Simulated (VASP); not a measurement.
## VBr$_{2}$ (space group P-3m1): computed properties

All values below come from LDA (Ceperley-Alder, Perdew-Zunger), VASP's LDA PAW potentials (set 64) (plane waves; VASP 6.6.1).

```
Item                                                                                               Value
---------------------------------------------  ---------------------------------------------------------
space group                                                                                  P-3m1 (164)
cell                                           a = b = 3.704 Å, c = 5.816 Å, α = β = 90.00°, γ = 120.00°
volume per atom                                                                            23.04 Å³/atom
band gap (over mesh and band path)                                                               0.45 eV
smallest direct gap (over mesh and band path)                                                    0.56 eV
cell moment                                                                                      3.00 μB
band gap with spin-orbit coupling                                                                0.47 eV
density                                                                                       5.06 g/cm³
optical Γ-point spectrum                                               133 (×2), 164, 213, 231 (×2) cm⁻¹
```

```yaml
crystal:
  lattice:
    - [3.70429, 0.00000, 0.00000]
    - [-1.85215, 3.20801, 0.00000]
    - [0.00000, 0.00000, 5.81632]
  atoms:
    - { symbol: V, position: [0.00000, 0.00000, 0.00000] }
    - { symbol: Br, position: [0.33333, 0.66667, 0.24220] }
    - { symbol: Br, position: [0.66667, 0.33333, 0.75780] }
```

The run has a spin-polarised start. With one V per cell, the order is ferromagnetic. Other spin orders were not tried in this run.

The structure comes from a computed database's VBr2 entry (P-3m1); how it stands against other phases isn't given here. It was relaxed first, which changed the volume by -15 %. Symmetry was kept, so distortions that lower it aren't found.
